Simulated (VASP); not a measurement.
# CrTe2 (P-3m1) in VASP: single point with PBE

Aim: the single point of CrTe2 with PBE.

All numbers are computed with VASP 6.6.1; they aren't measurements. Logs are shortened: lines on timing, memory, paths and dates and some standing lists are left out, and cuts for length are marked.

## Step 1: The structure

It takes space group P-3m1 (No. 164, trigonal). Conventional cell: a = 3.850 Å, b = 3.850 Å, c = 6.130 Å, α = 90.00°, β = 90.00°, γ = 120.00°. Cr (site symmetry -3m) has 6 Te at 2.70 Å as nearest neighbours. Around Te (site symmetry 3m) lie 3 Cr at 2.70 Å.

The cell was built by a generator and isn't the measured one.

## Step 2: Single point, PBE, non-collinear spin, ferromagnetic start, spin-orbit coupling

INCAR

```
PREC = Accurate ; ENCUT = 520
EDIFF = 1E-7 ; ISMEAR = -1
SIGMA = 0.05 ; LREAL = F
LASPH = T ; NELM = 120
ALGO = Normal ; ISIF = 2
LWAVE = F ; LCHARG = F
MAGMOM = 2.121 2.121 0 0 0 0 0 0 0 ; LORBIT = 11
LSORBIT = T ; GGA_COMPAT = F
LORBMOM = T ; LMAXMIX = 4
GGA = PE ; NBANDS = 37
SAXIS = 0 0 1
```

KPOINTS

```
Automatic mesh
0
Gamma
  10 10 6
```

POSCAR

```
CrTe2
1.0
    3.8500000000      0.0000000000      0.0000000000
   -1.9250000000      3.3341978000      0.0000000000
    0.0000000000      0.0000000000      6.1300000000
Cr Te
1 2
Direct
    0.0000000000      0.0000000000      0.0000000000
    0.3333334000      0.6666668000      0.2504013000
    0.6666666000      0.3333333000      0.7495987000
```

Potentials or basis: VASP PAW PBE potentials, release 64 (Cr_pv, Te).

The run is started by

```bash
$ cat potpaw_PBE.64/Cr_pv/POTCAR potpaw_PBE.64/Te/POTCAR > POTCAR
$ mpirun -np 1 vasp_ncl > vasp.out
```

OUTCAR:

```text
PREC = Accurate
   ENCUT = 520
   EDIFF = 1E-7
   ISMEAR = -1
   LREAL = F
   LASPH = T
   NELM = 120
   ISIF = 2
   LORBIT = 11
   LSORBIT = T
   GGA = PE

 ion  position               nearest neighbor table
   1  0.000  0.000  0.000-   3 2.70   2 2.70   2 2.70   3 2.70   3 2.70   2 2.70
   2  0.333  0.667  0.250-   1 2.70   1 2.70   1 2.70
   3  0.667  0.333  0.750-   1 2.70   1 2.70   1 2.70

  LATTYP: Found a hexagonal cell.
 ALAT       =     3.8500000000
 C/A-ratio  =     1.5922077922

  Lattice vectors:

 A1 = (   3.8500000000,   0.0000000000,   0.0000000000)
 A2 = (  -1.9250000000,   3.3341978000,   0.0000000000)
 A3 = (   0.0000000000,   0.0000000000,   6.1300000000)

Analysis of symmetry for initial positions (statically):
=====================================================================
 Subroutine PRICEL returns:
 Original cell was already a primitive cell.

 Routine SETGRP: Setting up the symmetry group for a
 hexagonal supercell.

 Subroutine GETGRP returns: Found 12 space group operations
 (whereof 12 operations were pure point group operations)
 out of a pool of 24 trial point group operations.

The static configuration has the point symmetry D_3d.

Analysis of symmetry for dynamics (positions and initial velocities):
=====================================================================
 Subroutine PRICEL returns:
 Original cell was already a primitive cell.

 Routine SETGRP: Setting up the symmetry group for a
 hexagonal supercell.

 Subroutine GETGRP returns: Found 12 space group operations
 (whereof 12 operations were pure point group operations)
 out of a pool of 24 trial point group operations.

The dynamic configuration has the point symmetry D_3d.

Analysis of structural, dynamic, and magnetic symmetry:
=====================================================================
 Subroutine PRICEL returns:
 Original cell was already a primitive cell.

 Routine SETGRP: Setting up the symmetry group for a
 hexagonal supercell.

 Subroutine GETGRP returns: Found  2 space group operations
 (whereof  2 operations were pure point group operations)
 out of a pool of 24 trial point group operations.

The overall configuration has the point symmetry S_2 .

 Subroutine INISYM returns: Found  2 space group operations
 (whereof  2 operations are pure point group operations),
 and found     1 'primitive' translations

----------------------------------------------------------------------------------------

                                     Primitive cell

  volume of cell :      78.6887

  direct lattice vectors                    reciprocal lattice vectors
     3.850000000  0.000000000  0.000000000     0.259740260  0.149961109  0.000000000
    -1.925000000  3.334197800  0.000000000     0.000000000  0.299922218  0.000000000
     0.000000000  0.000000000  6.130000000     0.000000000  0.000000000  0.163132137

  length of vectors
     3.850000000  3.849999996  6.130000000     0.299922218  0.299922218  0.163132137

  position of ions in fractional coordinates (direct lattice)
     0.000000000  0.000000000  0.000000000
     0.333333400  0.666666800  0.250401300
     0.666666600  0.333333300  0.749598700

  ion indices of the primitive-cell ions
   primitive index   ion index
                 1           1
                 2           2
                 3           3

----------------------------------------------------------------------------------------

 KPOINTS: Automatic mesh

Automatic generation of k-mesh.
 Grid dimensions read from file:
 generate k-points for:   10   10    6

 Generating k-lattice:

  Cartesian coordinates                     Fractional coordinates (reciprocal lattice)
     0.025974026  0.014996111  0.000000000     0.100000000  0.000000000  0.000000000
     0.000000000  0.029992222  0.000000000     0.000000000  0.100000000  0.000000000
     0.000000000  0.000000000  0.027188690     0.000000000  0.000000000  0.166666667

  Length of vectors
     0.029992222  0.029992222  0.027188690

[... 93 lines left out ...]

 Free energy of the ion-electron system (eV)
  ---------------------------------------------------
  ext. energy  EPLUGINS =         0.00000000
  ---------------------------------------------------
  free energy    TOTEN  =       -16.63501805 eV

  energy without entropy =      -16.62296620  energy(sigma->0) =      -16.62899213

 E-fermi :   6.3236     XC(G=0):  -9.8637

 val. band max:        6.3142687318   @ k =   0.2000  -0.4000   0.3333
 cond. band min:       6.3320948278   @ k =  -0.3000   0.3000   0.3333
 fundamental gap:      0.0178260960
 Fermi energy:         6.3235677689

 k-point     1 :       0.0000    0.0000    0.0000
  band No.  band energies     occupation
      1     -37.8808      1.00000
      2     -37.5625      1.00000
      3     -37.1304      1.00000
      4     -34.9539      1.00000
      5     -34.6164      1.00000
      6     -34.3682      1.00000
[... 925 lines left out ...]
     35      12.6514      0.00000
     36      12.9948      0.00000

 [... further k-points ...]

 [bands above 36 left out]

------------------------ aborting loop because EDIFF is reached ----------------------------------------

  FORCE on cell =-STRESS in cart. coord.  units (eV):
  Direction    XX          YY          ZZ          XY          YZ          ZX
  --------------------------------------------------------------------------------------
  -------------------------------------------------------------------------------------
  Total       -0.0014374     -0.0005561      0.1901420      0.0018716     -0.0009357     -0.0011333
  in kB       -0.0292665     -0.0113220      3.8714706      0.0381070     -0.0190521     -0.0230752
  external PRESSURE =       1.2769607 kB  Pullay stress =       0.0000000 kB

 VOLUME and BASIS-vectors are now :
 -----------------------------------------------------------------------------
  energy-cutoff  :      520.00
  volume of cell :       78.69
      direct lattice vectors                 reciprocal lattice vectors
     3.850000000  0.000000000  0.000000000     0.259740260  0.149961109  0.000000000
    -1.925000000  3.334197800  0.000000000     0.000000000  0.299922218  0.000000000
     0.000000000  0.000000000  6.130000000     0.000000000  0.000000000  0.163132137

 POSITION                                       TOTAL-FORCE (eV/Angst)
 -----------------------------------------------------------------------------------
      0.00000      0.00000      0.00000         0.000000      0.000000      0.000000
      0.00000      2.22280      1.53496        -0.000933      0.000083     -0.004540
      1.92500      1.11140      4.59504         0.000933     -0.000083      0.004540
 -----------------------------------------------------------------------------------
    total drift:                                0.000049     -0.000085      0.000000

  FREE ENERGIE OF THE ION-ELECTRON SYSTEM (eV)
  ---------------------------------------------------
  free  energy   TOTEN  =       -16.6350180484 eV

  energy  without entropy=      -16.6229662050  energy(sigma->0) =      -16.62899213

 orbital moment (x)

 # of ion     p       d       tot
 ----------------------------------------
  1        -0.001   0.009   0.009
  2        -0.002  -0.000  -0.002
  3        -0.002  -0.000  -0.002
 ----------------------------------------
           -0.004   0.009   0.005

 orbital moment (y)

 # of ion     p       d       tot
 ----------------------------------------
  1        -0.001   0.010   0.009
  2        -0.001  -0.000  -0.002
  3        -0.001  -0.000  -0.002
 ----------------------------------------
           -0.004   0.009   0.005

 orbital moment (z)

 # of ion     p       d       tot
 ----------------------------------------
  1         0.000   0.000   0.000
  2        -0.000  -0.000  -0.000
  3        -0.000  -0.000  -0.000
 ----------------------------------------
           -0.000   0.000   0.000

 Spin-Orbit-Coupling matrix elements

 Ion:    1  E_soc:     -0.0253395
 l=   1
     0.0000000    -0.0033279    -0.0033245
    -0.0033279     0.0000000    -0.0033279
    -0.0033245    -0.0033279     0.0000000
 l=   2
     0.0000000    -0.0001975     0.0000000    -0.0001979    -0.0006502
    -0.0001975     0.0000000    -0.0004558    -0.0003357    -0.0001982
     0.0000000    -0.0004558     0.0000000    -0.0004558     0.0000000
    -0.0001979    -0.0003357    -0.0004558     0.0000000    -0.0001984
    -0.0006502    -0.0001982     0.0000000    -0.0001984     0.0000000
 l=   3
     0.0000000     0.0000000     0.0000000     0.0000000     0.0000000     0.0000000     0.0000000
     0.0000000     0.0000000     0.0000000     0.0000000     0.0000000     0.0000000     0.0000000
     0.0000000     0.0000000     0.0000000     0.0000000     0.0000000     0.0000000     0.0000000
     0.0000000     0.0000000     0.0000000     0.0000000     0.0000000     0.0000000     0.0000000
[... 29 lines left out ...]
 l=   2
     0.0000000    -0.0000209     0.0000000    -0.0000209    -0.0000811
    -0.0000209     0.0000000    -0.0000511     0.0000048    -0.0000209
     0.0000000    -0.0000511     0.0000000    -0.0000511     0.0000000
    -0.0000209     0.0000048    -0.0000511     0.0000000    -0.0000209
    -0.0000811    -0.0000209     0.0000000    -0.0000209     0.0000000
 l=   3
     0.0000000     0.0000000     0.0000000     0.0000000     0.0000000     0.0000000     0.0000000
     0.0000000     0.0000000     0.0000000     0.0000000     0.0000000     0.0000000     0.0000000
     0.0000000     0.0000000     0.0000000     0.0000000     0.0000000     0.0000000     0.0000000
     0.0000000     0.0000000     0.0000000     0.0000000     0.0000000     0.0000000     0.0000000
     0.0000000     0.0000000     0.0000000     0.0000000     0.0000000     0.0000000     0.0000000
     0.0000000     0.0000000     0.0000000     0.0000000     0.0000000     0.0000000     0.0000000
     0.0000000     0.0000000     0.0000000     0.0000000     0.0000000     0.0000000     0.0000000

 total charge

# of ion       s       p       d       tot
------------------------------------------
    1        0.282   6.233   4.140  10.655
    2        1.385   1.955   0.039   3.379
    3        1.385   1.955   0.039   3.379
--------------------------------------------------
tot          3.052  10.143   4.217  17.412

 magnetization (x)

# of ion       s       p       d       tot
------------------------------------------
    1        0.032   0.018   1.911   1.961
    2       -0.004  -0.121   0.005  -0.120
    3       -0.004  -0.121   0.005  -0.120
--------------------------------------------------
tot          0.025  -0.225   1.920   1.721

 magnetization (y)

# of ion       s       p       d       tot
------------------------------------------
    1        0.032   0.018   1.913   1.963
    2       -0.004  -0.122   0.005  -0.120
    3       -0.004  -0.122   0.005  -0.120
--------------------------------------------------
tot          0.025  -0.225   1.923   1.723

 magnetization (z)

# of ion       s       p       d       tot
------------------------------------------
    1        0.000  -0.000   0.000   0.000
    2       -0.000  -0.000   0.000  -0.000
    3       -0.000  -0.000   0.000  -0.000
--------------------------------------------------
tot         -0.000  -0.000   0.000   0.000
```

Run time: 68 min. Hardware: 1 thread of AMD EPYC 9R45 (Zen 5), shared host; peak memory 1.3 GiB.

What came out:

```
Free energy                                           : -16.6350 eV
Pressure                                              : 0.1 GPa
Largest force                                         : 0.005 eV/Å
Net moment                                            : 2.48 μB per cell
Valence electrons inside the program's atomic spheres : Cr 10.65; Te 3.38
```

Forces on the atoms (eV/Å):
```
Cr   0.000  0.000  0.000
Te  -0.001  0.000 -0.005
Te   0.001  0.000  0.005
```

Stress tensor (GPa, compression positive):
```
0.00 0.00 0.00
0.00 0.00 0.00
0.00 0.00 0.39
```

Moments on the atoms (μB; x, y, z):
```
Cr   1.96  1.96  0.00
Te  -0.12 -0.12  0.00
Te  -0.12 -0.12  0.00
```

Caveat: this functional lacks dispersion, which binds the layers, so the pressure and a relaxed spacing across them are unreliable; a cell with one magnetic atom can't hold antiferromagnetic order, which such compounds often take.
